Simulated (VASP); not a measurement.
Output of a VASP run:

OSZICAR:
```
       N       E                     dE             d eps       ncg     rms          rms(c)
DAV:   1     0.560701560073E+02    0.56070E+02   -0.70758E+03  5914   0.141E+03
DAV:   2    -0.104753493084E+02   -0.66546E+02   -0.64403E+02  5756   0.302E+02
DAV:   3    -0.114252035870E+02   -0.94985E+00   -0.94306E+00  6048   0.441E+01
DAV:   4    -0.114315887017E+02   -0.63851E-02   -0.63843E-02  6128   0.352E+00
DAV:   5    -0.114316835388E+02   -0.94837E-04   -0.94835E-04  6170   0.424E-01    0.150E+01
DAV:   6    -0.964052404289E+01    0.17912E+01   -0.77786E+00  5852   0.523E+01    0.170E+00
DAV:   7    -0.960114123964E+01    0.39383E-01   -0.15259E-01  5890   0.707E+00    0.867E-01
DAV:   8    -0.958808668867E+01    0.13055E-01   -0.56240E-03  6170   0.110E+00    0.174E-01
DAV:   9    -0.958787699435E+01    0.20969E-03   -0.12994E-03  5850   0.675E-01    0.305E-02
DAV:  10    -0.958788230702E+01   -0.53127E-05   -0.76542E-06  6034   0.365E-02    0.101E-02
DAV:  11    -0.958787415663E+01    0.81504E-05   -0.76583E-07  6124   0.141E-02    0.949E-04
DAV:  12    -0.958787464706E+01   -0.49043E-06   -0.29808E-08  3164   0.341E-03    0.339E-04
DAV:  13    -0.958787465928E+01   -0.12222E-07   -0.23680E-09  2938   0.799E-04
   1 F= -.95878747E+01 E0= -.95878747E+01  d E =0.000000E+00
```

### OUTCAR
```
------------------------ aborting loop because EDIFF is reached ----------------------------------------
  FORCE on cell =-STRESS in cart. coord.  units (eV):
  Direction    XX          YY          ZZ          XY          YZ          ZX
  --------------------------------------------------------------------------------------
  Total        0.0054732      0.0054732      0.0054732      0.0000000      0.0000000     -0.0000000
  in kB        0.8493543      0.8493543      0.8493543      0.0000000      0.0000000     -0.0000000
  external PRESSURE =       0.8493543 kB  Pullay stress =       0.0000000 kB
  volume of cell :       10.32
      direct lattice vectors                 reciprocal lattice vectors
    -1.371726811  1.371726811  1.371726811     0.000000000  0.364504066  0.364504066
     1.371726811 -1.371726811  1.371726811     0.364504066  0.000000000  0.364504066
     1.371726811  1.371726811 -1.371726811     0.364504066  0.364504066  0.000000000
 POSITION                                       TOTAL-FORCE (eV/Angst)
 -----------------------------------------------------------------------------------
      0.00000      0.00000      0.00000        -0.000000      0.000000     -0.000000
 -----------------------------------------------------------------------------------
    total drift:                                0.000000      0.000000     -0.000000
  FREE ENERGIE OF THE ION-ELECTRON SYSTEM (eV)
  ---------------------------------------------------
  free  energy   TOTEN  =        -9.5878746593 eV

  energy  without entropy=       -9.5878746593  energy(sigma->0) =       -9.58787466

 total charge

# of ion       s       p       d       tot
------------------------------------------
    1        0.436   6.445   5.181  12.062
```
(Selected blocks of OUTCAR.)

File POSCAR:
```
Mn
1
   -1.3717268110     1.3717268110     1.3717268110
    1.3717268110    -1.3717268110     1.3717268110
    1.3717268110     1.3717268110    -1.3717268110
Mn
1
Direct
  0.0000000000   0.0000000000   0.0000000000
```

Problem. Write an INCAR and KPOINTS that could have produced this output.

Solution. This is not unique; one that fits is the input of the run itself, PBEsol GGA, plane waves, VASP's PBE PAW potentials (set 64).

**KPOINTS**
```
Automatic mesh
0
Gamma
21 21 21
0 0 0
```

**INCAR**
```
PREC=Accurate
GGA=PS
LWAVE=.FALSE.
LMAXMIX=4   # l cut-off of mixed one-centre charges
ISMEAR=-5
LREAL=.FALSE.   # projection in real space or not
SYSTEM=Mn
EDIFF=1E-7   # SCF stop (eV)
LCHARG=.TRUE.
NEDOS=601   # DOS grid
ALGO=Normal   # blocked Davidson
NELM=100   # most electronic steps
LASPH=.TRUE.   # aspherical one-centre terms
LORBIT=11   # lm-projected
ISIF=2   # forces and stress, cell fixed
ENCUT=400   # plane-wave cut-off (eV)
```

POTCAR, in this order: Mn_pv (PBE.64 set). Program: vasp_std.

For a metal the tetrahedron method with Blöchl corrections gives inexact stress and forces.

The structure was generated: Mn was put into the bcc type (Im-3m), which need not be its known phase. It was relaxed first, which changed the volume by -10 %. The run is not spin-polarised, so no magnetic state was tried.
